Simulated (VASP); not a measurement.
Shape and ions are relaxed at each volume.

Energy against volume of IrO2 (rutile). The numbers are results of revPBE GGA, VASP's PBE PAW potentials (set 64) (plane waves; VASP), not measurements.

```csv
V (Å³/atom),E (eV/atom)
10.448,-6.58580
10.781,-6.61340
11.115,-6.62233
11.448,-6.61558
11.782,-6.59572
```

Problem. Fit a third-order Birch-Murnaghan equation of state.

Solution. 
```json
{
  "volume_per_atom": "11.13 Å³/atom",
  "bulk_modulus": "249 GPa",
  "pressure_derivative_of_the_bulk_modulus": "4.88"
}
```

The compound is IrO2 in the rutile structure. It was relaxed first.
